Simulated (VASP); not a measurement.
Input:

```
CELL_PARAMETERS angstrom
     -1.61842     1.61842     2.50457
      1.61842    -1.61842     2.50457
      1.61842     1.61842    -2.50457
ATOMIC_POSITIONS crystal
  In 0.00000 0.00000 0.00000
```

Method: r2SCAN meta-GGA, VASP's PBE PAW potentials (set 64) (plane waves; VASP 6.6.1). Run with 480 eV cut-off, 14×14×14 Γ-centred mesh, first-order Methfessel-Paxton smearing of 0.10 eV, potentials In_d.

Energy and stress use the plane-wave basis of the starting cell.

The ions, cell shape and volume at an external pressure of 20.0 GPa are relaxed. Give the cell that the relaxation ends in.

```
CELL_PARAMETERS angstrom
     -1.49059     1.49059     2.30667
      1.49059    -1.49059     2.30667
      1.49059     1.49059    -2.30667
ATOMIC_POSITIONS crystal
  In 0.00000 0.00000 0.00000
```
Space group I4/mmm (139), at a tolerance of 0.03 Å.

How do energy and volume change from the first to the last step?

The energy (σ→0) changes by +282.7 meV/atom and the volume by -21.9 %, in 7 ionic steps.

| step | E(σ→0) (eV) | max force (eV/Å) | pressure (GPa) | volume (Å³) |
|---|---|---|---|---|
| 1 | -22.5761 | 0.000 | 0.06 | 26.24 |
| 2 | -20.9611 | 0.000 | 82.30 | 15.69 |
| 3 | -22.3276 | 0.000 | 18.28 | 20.79 |
| 4 | -22.3045 | 0.000 | 19.45 | 20.59 |
| 5 | -22.2917 | 0.000 | 20.10 | 20.49 |
| 6 | -22.2958 | 0.000 | 19.89 | 20.52 |
| 7 | -22.2934 | 0.000 | 20.01 | 20.50 |

The compound is In in the bct structure. This run relaxes it under an external pressure of 20 GPa. Symmetry was kept, so distortions that lower it aren't found.
